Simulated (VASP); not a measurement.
PtSb2 (pyrite): the formation energy from VASP (plane waves, PAW) at several levels of theory. The references are the elements' solids at the same level; no temperature or zero-point terms are added.   Spin-orbit coupling is left out, though it can shift such energies somewhat for elements as heavy as Pt; part of the shift cancels against the elements' solids.

```json
[
 {"level": "PBE", "formation energy (eV/atom)": "-0.476"},
 {"level": "PBEsol", "formation energy (eV/atom)": "-0.505"},
 {"level": "r2SCAN", "formation energy (eV/atom)": "-0.542"}
]
```

The cell of the PBE run:

```xyz
12
Lattice="6.5504 0.0000 0.0000 0.0000 6.5504 0.0000 0.0000 0.0000 6.5504" Properties=species:S:1:pos:R:3 pbc="T T T"
Sb     4.0952     5.7303     0.8200
Sb     0.8200     4.0952     5.7303
Sb     4.0952     4.0952     4.0952
Sb     2.4551     2.4551     2.4551
Sb     5.7303     0.8200     4.0952
Sb     5.7303     2.4551     0.8200
Sb     0.8200     5.7303     2.4551
Sb     2.4551     0.8200     5.7303
Pt     0.0000     3.2752     3.2752
Pt     3.2752     0.0000     3.2752
Pt     0.0000     0.0000     0.0000
Pt     3.2752     3.2752     0.0000
```

Only levels that ran to the end are used. Left out are those held back, those with too coarse a band path, GW runs whose mesh misses a band edge, hybrids' fits of cells that aren't cubic and levels without matching references; a question may draw on a part of the rest.
